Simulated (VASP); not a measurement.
All values below come from PBE GGA, VASP's PBE PAW potentials (set 64) (plane waves; VASP).

A VASP calculation is set up with these files.

File KPOINTS:
```
kpoints
0
Gamma
 12 12 12
0 0 0
```

POSCAR:
```
Ir
2.7055190
  0.0000000000   0.7071068435   0.7071068435
  0.7071068435   0.0000000000   0.7071068435
  0.7071068435   0.7071068435   0.0000000000
Ir
1
Cartesian
  0.0000000000   0.0000000000   0.0000000000
```

### INCAR
```
SYSTEM  =  Ir
PREC  =  Accurate; ENCUT  =  300; LREAL  =  .FALSE.
LASPH  =  .TRUE.
EDIFF  =  1E-6; NELM  =  100; ALGO  =  Normal
LMAXMIX  =  6
ISMEAR  =  1; SIGMA  =  0.272
GGA  =  PE
ISIF  =  2
LWAVE  =  .FALSE.; LCHARG  =  .FALSE.
```

POTCAR, in this order: Ir (PBE.64 set). Program: vasp_std.

What VASP printed:

OSZICAR:
```
       N       E                     dE             d eps       ncg     rms          rms(c)
DAV:   1     0.176474184341E+02    0.17647E+02   -0.32893E+03  1424   0.633E+02
DAV:   2    -0.909630062122E+01   -0.26744E+02   -0.24989E+02  1208   0.153E+02
DAV:   3    -0.939702948147E+01   -0.30073E+00   -0.30054E+00  1720   0.203E+01
DAV:   4    -0.939821936410E+01   -0.11899E-02   -0.11898E-02  1432   0.792E-01
DAV:   5    -0.939822699878E+01   -0.76347E-05   -0.76352E-05  1736   0.434E-02    0.155E+01
DAV:   6    -0.894387271878E+01    0.45435E+00   -0.91043E-01  1296   0.132E+01    0.649E+00
DAV:   7    -0.885278416570E+01    0.91089E-01   -0.32147E-01  1472   0.734E+00    0.152E+00
DAV:   8    -0.884822282257E+01    0.45613E-02   -0.16943E-03  1320   0.615E-01    0.803E-01
DAV:   9    -0.884627830874E+01    0.19445E-02   -0.15616E-03  1456   0.644E-01    0.118E-02
DAV:  10    -0.884628441182E+01   -0.61031E-05   -0.43869E-06  1464   0.206E-02    0.810E-03
DAV:  11    -0.884628539954E+01   -0.98772E-06   -0.39625E-07  1056   0.530E-03
   1 F= -.88462854E+01 E0= -.88478941E+01  d E =0.482611E-02
```

### OUTCAR
```
------------------------ aborting loop because EDIFF is reached ----------------------------------------
  FORCE on cell =-STRESS in cart. coord.  units (eV):
  Direction    XX          YY          ZZ          XY          YZ          ZX
  --------------------------------------------------------------------------------------
  Total        1.0830297      1.0830297      1.0830297      0.0000000      0.0000000     -0.0000000
  in kB      123.9122043    123.9122043    123.9122043      0.0000000      0.0000000     -0.0000000
  external PRESSURE =     123.9122043 kB  Pullay stress =       0.0000000 kB
  volume of cell :       14.00
      direct lattice vectors                 reciprocal lattice vectors
     0.000000000  1.913091000  1.913091000    -0.261357144  0.261357144  0.261357144
     1.913091000  0.000000000  1.913091000     0.261357144 -0.261357144  0.261357144
     1.913091000  1.913091000  0.000000000     0.261357144  0.261357144 -0.261357144
 POSITION                                       TOTAL-FORCE (eV/Angst)
 -----------------------------------------------------------------------------------
      0.00000      0.00000      0.00000        -0.000000     -0.000000      0.000000
 -----------------------------------------------------------------------------------
    total drift:                                0.000000      0.000000     -0.000000
  FREE ENERGIE OF THE ION-ELECTRON SYSTEM (eV)
  ---------------------------------------------------
  free  energy   TOTEN  =        -8.8462853995 eV

  energy  without entropy=       -8.8511115076  energy(sigma->0) =       -8.84789410
```
(Selected blocks of OUTCAR.)

The positive pressure shows that this fcc cell is smaller than PBE's equilibrium one.

The structure comes from a computed database's Ir entry; how it stands against other phases isn't given here. The cell was not relaxed at this level.
